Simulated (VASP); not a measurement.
# BeB3 (Pm-3m) in VASP: notebook

The runs below take BeB3 through single point, relaxation of cell and atoms, with PBE.

All numbers are computed with VASP 6.6.1; they aren't measurements. Logs are shortened: lines on timing, memory, paths and dates and some standing lists are left out, and cuts for length are marked.

**1. The cell of the first run**

Symmetry: Pm-3m, No. 221, cubic system. The conventional cell has a = 2.920 Å, b = 2.920 Å, c = 2.920 Å, α = 90.00°, β = 90.00°, γ = 90.00°. Be (site symmetry m-3m) has 12 B at 2.06 Å as nearest neighbours. B (site symmetry 4/mmm) is surrounded by 4 Be at 2.06 Å and 8 B at 2.06 Å.

The cell was built by a generator and needn't be a form met in nature.

**2. Single point, PBE (species swapped into the Ti3Cu type (P4/mmm, No. 123))**

File INCAR:

```
PREC = Accurate
ENCUT = 520
EDIFF = 1E-6
ISMEAR = 0
SIGMA = 0.1
LREAL = False
LASPH = True
NELM = 60
ALGO = Fast
ISIF = 2
LWAVE = False
LCHARG = True
GGA = PE
LELF = True
LVHAR = True
NBANDS = 14
```

File KPOINTS:

```
regular mesh
0
Gamma
  16 16 16
```

File POSCAR:

```
BeB3
1.0
    2.9195593603      0.0000000000      0.0000000000
    0.0000000000      2.9195593603      0.0000000000
    0.0000000000      0.0000000000      2.9195593603
Be B
1 3
Direct
    0.0000000000      0.0000000000      0.0000000000
    0.5000000000      0.5000000000      0.0000000000
    0.0000000000      0.5000000000      0.5000000000
    0.5000000000      0.0000000000      0.5000000000
```

Potentials or basis: VASP PAW PBE potentials, release 64 (Be, B).

On the command line:

```bash
$ cat potpaw_PBE.64/Be/POTCAR potpaw_PBE.64/B/POTCAR > POTCAR
$ mpirun -np 1 vasp_std > vasp.out
```

OUTCAR:

```text
PREC = Accurate
   ENCUT = 520
   EDIFF = 1E-6
   ISMEAR = 0
   LREAL = False
   LASPH = True
   NELM = 60
   ISIF = 2
   GGA = PE

 ion  position               nearest neighbor table
   1  0.000  0.000  0.000-   2 2.06   3 2.06   4 2.06   3 2.06   4 2.06   2 2.06   3 2.06   3 2.06
                             2 2.06   4 2.06   4 2.06   2 2.06
   2  0.500  0.500  0.000-   1 2.06   3 2.06   4 2.06   3 2.06   4 2.06   1 2.06   4 2.06   4 2.06
                             1 2.06   3 2.06   3 2.06   1 2.06
   3  0.000  0.500  0.500-   1 2.06   2 2.06   4 2.06   1 2.06   2 2.06   1 2.06   4 2.06   1 2.06
                             2 2.06   4 2.06   2 2.06   4 2.06
   4  0.500  0.000  0.500-   1 2.06   2 2.06   3 2.06   1 2.06   2 2.06   2 2.06   3 2.06   2 2.06
                             1 2.06   3 2.06   1 2.06   3 2.06

  LATTYP: Found a simple cubic cell.
 ALAT       =     2.9195593603

  Lattice vectors:

 A1 = (   2.9195593603,   0.0000000000,   0.0000000000)
 A2 = (   0.0000000000,   2.9195593603,   0.0000000000)
 A3 = (   0.0000000000,   0.0000000000,   2.9195593603)

Analysis of symmetry for initial positions (statically):
=====================================================================
 Subroutine PRICEL returns:
 Original cell was already a primitive cell.

 Routine SETGRP: Setting up the symmetry group for a
 simple cubic supercell.

 Subroutine GETGRP returns: Found 48 space group operations
 (whereof 48 operations were pure point group operations)
 out of a pool of 48 trial point group operations.

The static configuration has the point symmetry O_h .

Analysis of symmetry for dynamics (positions and initial velocities):
=====================================================================
 Subroutine PRICEL returns:
 Original cell was already a primitive cell.

 Routine SETGRP: Setting up the symmetry group for a
 simple cubic supercell.

 Subroutine GETGRP returns: Found 48 space group operations
 (whereof 48 operations were pure point group operations)
 out of a pool of 48 trial point group operations.

The dynamic configuration has the point symmetry O_h .

 Subroutine INISYM returns: Found 48 space group operations
 (whereof 48 operations are pure point group operations),
 and found     1 'primitive' translations

----------------------------------------------------------------------------------------

                                     Primitive cell

  volume of cell :      24.8858

  direct lattice vectors                    reciprocal lattice vectors
     2.919559360  0.000000000  0.000000000     0.342517441  0.000000000  0.000000000
     0.000000000  2.919559360  0.000000000     0.000000000  0.342517441  0.000000000
     0.000000000  0.000000000  2.919559360     0.000000000  0.000000000  0.342517441

  length of vectors
     2.919559360  2.919559360  2.919559360     0.342517441  0.342517441  0.342517441

  position of ions in fractional coordinates (direct lattice)
     0.000000000  0.000000000  0.000000000
     0.500000000  0.500000000  0.000000000
     0.000000000  0.500000000  0.500000000
     0.500000000  0.000000000  0.500000000

  ion indices of the primitive-cell ions
   primitive index   ion index
                 1           1
                 2           2
                 3           3
                 4           4

----------------------------------------------------------------------------------------

 KPOINTS: regular mesh

Automatic generation of k-mesh.
 Grid dimensions read from file:
 generate k-points for:   16   16   16

 Generating k-lattice:

  Cartesian coordinates                     Fractional coordinates (reciprocal lattice)
     0.021407340  0.000000000  0.000000000     0.062500000  0.000000000  0.000000000
     0.000000000  0.021407340  0.000000000     0.000000000  0.062500000  0.000000000
     0.000000000  0.000000000  0.021407340     0.000000000  0.000000000  0.062500000

  Length of vectors
     0.021407340  0.021407340  0.021407340

  Shift w.r.t. Gamma in fractional coordinates (k-lattice)
     0.000000000  0.000000000  0.000000000

 Subroutine IBZKPT returns following result:
 ===========================================

 Found    165 irreducible k-points:

 Following reciprocal coordinates:
            Coordinates               Weight
  0.000000  0.000000  0.000000      1.000000
  0.062500  0.000000  0.000000      6.000000
  0.125000  0.000000  0.000000      6.000000
  0.187500  0.000000  0.000000      6.000000
  0.250000  0.000000  0.000000      6.000000
  0.312500  0.000000  0.000000      6.000000
[... 16 lines left out ...]
  0.437500  0.125000  0.000000     24.000000
  0.500000  0.125000  0.000000     12.000000
 [... further k-points ...]
   k-points           NKPTS =    165   k-points in BZ     NKDIM =    165   number of bands    NBANDS=     14
   number of dos      NEDOS =    301   number of ions     NIONS =      4
   total plane-waves  NPLWV =  13824
[... 33 lines left out ...]
   IMIX   =      4    mixing-type and parameters
     AMIX     =   0.40;   BMIX     =  1.00
     AMIX_MAG =   1.60;   BMIX_MAG =  1.00
  volume/ion in A,a.u.               =       6.22        41.98
  Fermi-wavevector in a.u.,A,eV,Ry     =   1.247063  2.356607 21.159322  1.555166
  Thomas-Fermi vector in A             =   2.381212
   LORBIT       =      0    0 simple, 1 ext, 2 COOP (PROOUT), +10 PAW based schemes
   GGA     = PE    functional components
   LHFCALC =     F    Hartree Fock is set to
   AEXX    =    0.0000 exact exchange contribution
   IVDW    =     0    specifies the selected vdW correction
   LEPSILON=     F    determine dielectric tensor
   LRPA    =     F    only Hartree local field effects (RPA)
 non-spin polarized calculation
 RMM-DIIS sequential band-by-band and
 Gauss-broadening in eV      SIGMA  =   0.10
  energy-cutoff  :      520.00
  volume of cell :       24.89
 maximum number of plane-waves:       691
 NGX is ok and might be reduce to    24
   NGX = 11   NGY = 11   NGZ = 11

 number of electron      11.0000000 magnetization

 Free energy of the ion-electron system (eV)
  ---------------------------------------------------
  ext. energy  EPLUGINS =         0.00000000
  ---------------------------------------------------
  free energy    TOTEN  =       -20.43156190 eV

  energy without entropy =      -20.42776126  energy(sigma->0) =      -20.42966158

 E-fermi :   9.6908     XC(G=0): -12.4283

 val. band max:        9.6876385919   @ k =   0.4375   0.1875   0.0000
 cond. band min:       9.7062440958   @ k =   0.0625   0.0000   0.0000
 fundamental gap:      0.0186055040
 Fermi energy:         9.6908496489

 k-point     1 :       0.0000    0.0000    0.0000
  band No.  band energies     occupation
      1      -7.5904      2.00000
      2       3.7851      2.00000
      3       3.7851      2.00000
      4       3.7851      2.00000
      5       9.6869      1.04501
      6       9.6869      1.04501
      7      13.2454      0.00000
      8      15.8690      0.00000
      9      15.8690      0.00000
     10      15.8690      0.00000
     11      18.0005      0.00000
     12      18.0005      0.00000
     13      18.0005      0.00000
     14      25.9359      0.00000

 k-point     2 :       0.0625    0.0000    0.0000
  band No.  band energies     occupation
      1      -7.5377      2.00000
      2       3.3829      2.00000
      3       3.8492      2.00000
      4       3.8492      2.00000
      5       9.7062      0.82765
      6      10.0396      0.00000
      7      13.3777      0.00000
      8      15.6892      0.00000
      9      15.6892      0.00000
     10      15.7885      0.00000
     11      17.8225      0.00000
     12      17.8225      0.00000
     13      17.9984      0.00000
     14      26.0089      0.00000
[... 343 lines left out ...]
      1      -4.8923      2.00000
      2      -2.8420      2.00000
      3       5.1501      2.00000
      4       7.0377      2.00000
      5       7.0461      2.00000
      6       9.3915      1.99998
      7      12.2656      0.00000
      8      12.6923      0.00000
      9      14.8395      0.00000
     10      17.8785      0.00000
     11      18.0138      0.00000
     12      18.8350      0.00000
     13      21.0785      0.00000
     14      22.1086      0.00000

 k-point    24 :       0.5000    0.1250    0.0000
  band No.  band energies     occupation
      1      -4.4877      2.00000
      2      -3.3489      2.00000
      3       5.6361      2.00000
      4       6.4882      2.00000
      5       7.5363      2.00000
      6       8.7825      2.00000
      7      12.3445      0.00000
      8      12.6373      0.00000
      9      14.7540      0.00000
     10      17.8774      0.00000
     11      18.2552      0.00000
     12      19.0203      0.00000
     13      20.7430      0.00000
     14      21.8896      0.00000

 [... further k-points ...]

------------------------ aborting loop because EDIFF is reached ----------------------------------------

  FORCE on cell =-STRESS in cart. coord.  units (eV):
  Direction    XX          YY          ZZ          XY          YZ          ZX
  --------------------------------------------------------------------------------------
  -------------------------------------------------------------------------------------
  Total        0.0232550      0.0232550      0.0232550      0.0000000      0.0000000      0.0000000
  in kB        1.4971836      1.4971836      1.4971836      0.0000000      0.0000000      0.0000000
  external PRESSURE =       1.4971836 kB  Pullay stress =       0.0000000 kB

 VOLUME and BASIS-vectors are now :
 -----------------------------------------------------------------------------
  energy-cutoff  :      520.00
  volume of cell :       24.89
      direct lattice vectors                 reciprocal lattice vectors
     2.919559360  0.000000000  0.000000000     0.342517441  0.000000000  0.000000000
     0.000000000  2.919559360  0.000000000     0.000000000  0.342517441  0.000000000
     0.000000000  0.000000000  2.919559360     0.000000000  0.000000000  0.342517441

 POSITION                                       TOTAL-FORCE (eV/Angst)
 -----------------------------------------------------------------------------------
      0.00000      0.00000      0.00000         0.000000      0.000000      0.000000
      1.45978      1.45978      0.00000         0.000000      0.000000      0.000000
      0.00000      1.45978      1.45978         0.000000      0.000000      0.000000
      1.45978      0.00000      1.45978         0.000000      0.000000      0.000000
 -----------------------------------------------------------------------------------
    total drift:                                0.000000     -0.000000     -0.000000

  FREE ENERGIE OF THE ION-ELECTRON SYSTEM (eV)
  ---------------------------------------------------
  free  energy   TOTEN  =       -20.4315618952 eV

  energy  without entropy=      -20.4277612570  energy(sigma->0) =      -20.42966158
```

Wall time 18 s (1 thread of Intel Xeon Platinum 8488C (Sapphire Rapids), shared host); peak memory 0.16 GiB.

Results:

```
Free energy            : -20.4316 eV
Pressure               : 0.1 GPa
Band gap on the k mesh : none (metal or under the smearing width)
```

**3. Relaxation of cell and atoms, PBE (species swapped into the Ti3Cu type (P4/mmm, No. 123))**

File INCAR:

```
PREC = Accurate ; ENCUT = 600
EDIFF = 1E-7 ; ISMEAR = 0
SIGMA = 0.1 ; LREAL = F
LASPH = T ; NELM = 80
ALGO = Normal ; ISIF = 3
LWAVE = F ; LCHARG = F
GGA = PE ; IBRION = 2
NSW = 100 ; EDIFFG = -0.01
```

KPOINTS is that of step 2.

File POSCAR:

```
BeB3
1.0
    2.9188649220      0.0000000000      0.0000000000
    0.0000000000      2.9188649220      0.0000000000
    0.0000000000      0.0000000000      2.9188649220
Be B
1 3
Direct
    0.0000000000      0.0000000000      0.0000000000
    0.5000000000      0.5000000000      0.0000000000
    0.0000000000      0.5000000000      0.5000000000
    0.5000000000      0.0000000000      0.5000000000
```

Potentials or basis: VASP PAW PBE potentials, release 64 (Be, B).

On the command line:

```bash
$ cat potpaw_PBE.64/Be/POTCAR potpaw_PBE.64/B/POTCAR > POTCAR
$ mpirun -np 1 vasp_std > vasp.out
```

Wall time 21 s (1 thread of Intel Xeon Platinum 8488C (Sapphire Rapids), shared host); peak memory 0.17 GiB.

Results (log left out):

- Free energy: -20.4344 eV
- Relaxed volume: 6.23 Å³/atom
- Relaxed cell: a = 2.920 Å, b = 2.920 Å, c = 2.920 Å, α = 90.00°, β = 90.00°, γ = 90.00°
- Space group after relaxing (to 0.05 Å): Pm-3m (No. 221)
- Energy gained by relaxing: 0.0 meV/atom
- Ionic steps: 2
- Pressure after relaxing: -0.1 GPa
- Band gap on the k mesh: none (metal or under the smearing width)

Final structure:
```
CELL_PARAMETERS angstrom
2.92041 0.00000 0.00000
0.00000 2.92041 0.00000
0.00000 0.00000 2.92041
ATOMIC_POSITIONS crystal
Be 0.00000 0.00000 0.00000
B 0.50000 0.50000 0.00000
B 0.00000 0.50000 0.50000
B 0.50000 0.00000 0.50000
```

Levels at points of the mesh, in eV from the Fermi level:
```csv
k point,band 4,band 5,band 6,band 7,band 8,band 9
"(0.00, 0.00, 0.00)",-5.90,-0.01,-0.01,3.55,6.17,6.17
"(0.50, 0.00, 0.00)",-2.41,-1.15,-1.15,0.67,1.73,4.17
"(0.50, 0.50, 0.00)",-9.12,1.57,1.59,1.59,4.85,5.49
"(0.50, 0.50, 0.50)",-8.45,-5.23,-5.23,-5.23,0.36,12.79
```

**4. Single point, PBE (species swapped into the Ti3Cu type (P4/mmm, No. 123))**

File INCAR:

```
ALGO = Normal
EDIFF = 1E-6
ENCUT = 520
GGA = PE
ISIF = 2
ISMEAR = 0
LASPH = T
LCHARG = F
LREAL = F
LWAVE = F
NBANDS = 14
NELM = 100
PREC = Accurate
SIGMA = 0.1
```

File KPOINTS:

```
k-points
0
Gamma
  6 6 6
```

File POSCAR:

```
BeB3
1.0
    2.9188580708      0.0000000000      0.0000000000
    0.0000000000      2.9188580708      0.0000000000
    0.0000000000      0.0000000000      2.9188786245
Be B
1 3
Direct
    0.0000000000      0.0000000000      0.0000000000
    0.5000000000      0.5000000000      0.0000000000
    0.0000000000      0.5000000000      0.5000000000
    0.5000000000      0.0000000000      0.5000000000
```

On the command line:

```bash
$ cat potpaw_PBE.64/Be/POTCAR potpaw_PBE.64/B/POTCAR > POTCAR
$ mpirun -np 1 vasp_std > vasp.out
```

It took 3.5 s on 1 thread of Intel Xeon Platinum 8488C (Sapphire Rapids), shared host; peak memory 0.13 GiB.

The run converged. Its results:

```
Free energy            : -20.4451 eV
Pressure               : 0.1 GPa
Band gap on the k mesh : none (metal or under the smearing width)
```

Levels at points of the mesh, in eV from the Fermi level:
```
           k point  band 1  band 2  band 3  band 4  band 5  band 6  band 7  band 8  band 9  band 10
(0.00, 0.00, 0.00)  -17.18   -5.80   -5.80   -5.80    0.10    0.10    3.67    6.28    6.28     6.28
(0.50, 0.00, 0.00)  -14.30  -13.14   -2.30   -2.30   -1.05   -1.05    0.77    1.84    4.28     7.88
(0.50, 0.50, 0.00)  -11.02  -10.53  -10.53   -9.03    1.68    1.70    1.70    4.96    5.61     6.17
(0.50, 0.50, 0.50)   -9.05   -8.36   -8.36   -8.36   -5.13   -5.13   -5.13    0.46   12.90    12.90
```

**5. Relaxation of cell and atoms, PBE (species swapped into the Ti3Cu type (P4/mmm, No. 123))**

File INCAR:

```
SYSTEM = BeB3
PREC = Accurate
ENCUT = 600
EDIFF = 1E-6
ISMEAR = 0
SIGMA = 0.1
LREAL = .FALSE.
LASPH = .TRUE.
NELM = 60
ALGO = Normal
ISIF = 3
LWAVE = .FALSE.
LCHARG = .FALSE.
GGA = PE
IBRION = 2
NSW = 90
EDIFFG = -0.04
```

File KPOINTS:

```
Automatic mesh
0
G
  6 6 6
  0 0 0
```

File POSCAR:

```
BeB3
1.0
    3.4006488500      0.0000000000      0.0000000000
    0.0000000000      3.4006488500      0.0000000000
    0.0000000000      0.0000000000      2.9393776700
Be B
1 3
Direct
    0.0000000000      0.0000000000      0.0000000000
    0.5000000000      0.5000000000      0.0000000000
    0.0000000000      0.5000000000      0.5000000000
    0.5000000000      0.0000000000      0.5000000000
```

On the command line:

```bash
$ cat potpaw_PBE.64/Be/POTCAR potpaw_PBE.64/B/POTCAR > POTCAR
$ mpirun -np 1 vasp_std > vasp.out
```

Run time: 36 s. Hardware: 1 thread of Intel Xeon Platinum 8488C (Sapphire Rapids), shared host; peak memory 0.15 GiB.

The run converged. Its results:

```
Free energy                            : -20.4508 eV
Relaxed volume                         : 6.24 Å³/atom
Relaxed cell                           : a = 2.923 Å, b = 2.923 Å, c = 2.921 Å, α = 90.00°, β = 90.00°, γ = 90.00°
Space group after relaxing (to 0.05 Å) : Pm-3m (No. 221)
Energy gained by relaxing              : 436.9 meV/atom
Ionic steps                            : 9
Pressure after relaxing                : -0.8 GPa
Band gap on the k mesh                 : none (metal or under the smearing width)
```

Stress tensor (GPa, compression positive):
```
-0.97  0.00  0.00
 0.00 -0.97  0.00
 0.00  0.00 -0.39
```

Step by step:
| step | energy change (eV) | largest force (eV/Å) | pressure (GPa) | volume (Å³) |
| --- | --- | --- | --- | --- |
| 1 | 0.0000 | 0.0000 | -36.30 | 33.99 |
| 2 | -1.6286 | 0.0000 | -1.95 | 25.31 |
| 3 | -1.6498 | 0.0000 | 4.30 | 24.60 |
| 4 | -1.6507 | 0.0000 | 5.90 | 24.43 |
| 5 | -1.7393 | 0.0000 | 2.46 | 24.64 |
| 6 | -1.7451 | 0.0000 | 2.66 | 24.61 |
| 7 | -1.7453 | 0.0000 | 2.73 | 24.60 |
| 8 | -1.7453 | 0.0000 | 2.70 | 24.60 |
| 9 | -1.7474 | 0.0000 | -0.78 | 24.96 |

Final structure:
```
Be B
1.0
     2.92348    0.00000    0.00000
     0.00000    2.92348    0.00000
     0.00000    0.00000    2.92091
Be B
1 3
Direct
  0.00000 0.00000 0.00000
  0.50000 0.50000 0.00000
  0.00000 0.50000 0.50000
  0.50000 0.00000 0.50000
```

Levels at points of the mesh, in eV from the Fermi level:
```
           k point  band 3  band 4  band 5  band 6  band 7  band 8
(0.00, 0.00, 0.00)   -5.79   -5.77    0.08    0.10    3.67    6.26
(0.50, 0.00, 0.00)   -2.30   -2.28   -1.05   -1.03    0.78    1.85
(0.50, 0.50, 0.00)  -10.50   -9.00    1.69    1.70    1.70    4.96
(0.00, 0.00, 0.50)   -2.29   -2.29   -1.04   -1.04    0.76    1.84
(0.50, 0.00, 0.50)  -10.50   -9.00    1.68    1.69    1.69    4.95
(0.50, 0.50, 0.50)   -8.33   -8.33   -5.12   -5.12   -5.12    0.46
```

Caveat: the volume moved by over 15 % at a fixed basis, so the end points are rough.

**6. Overview**

```tsv
task	cell	k mesh	cutoff (eV)	gap on the mesh (eV)	pressure (GPa)
single point	species swapped into the Ti3Cu type (P4/mmm, No. 123)	16 × 16 × 16	520	none	0.1
relaxation of cell and atoms	relaxed from: species swapped into the Ti3Cu type (P4/mmm, No. 123)	16 × 16 × 16	600	none	-0.1
single point	species swapped into the Ti3Cu type (P4/mmm, No. 123)	6 × 6 × 6	520	none	0.1
relaxation of cell and atoms	relaxed from: species swapped into the Ti3Cu type (P4/mmm, No. 123)	6 × 6 × 6	600	none	-0.8
```

Alike in all rows: level PBE; potentials or basis VASP PAW PBE potentials, release 64 (Be, B); no spin polarisation; smearing gaussian 0.1 eV.

Caveats: the volume moved by over 15 % at a fixed basis, so the end points are rough (some runs).

Total energies depend on the potentials used, so only differences within one code and one set of settings carry meaning.
